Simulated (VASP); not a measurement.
All values below come from r2SCAN meta-GGA, VASP's PBE PAW potentials (set 64) (plane waves; VASP 6.6.1).

Gaps are without spin-orbit coupling.

Q: Order these relaxed crystals by band gap, smallest first: NaCl, Fm-3m (225); CuI, P6_3mc (186); SrBrF, P4/nmm (129); HgTe, P3_221 (154).

A: HgTe, P3_221 (154) (1.01 eV), CuI, P6_3mc (186) (1.73 eV), SrBrF, P4/nmm (129) (5.82 eV), NaCl, Fm-3m (225) (6.05 eV)
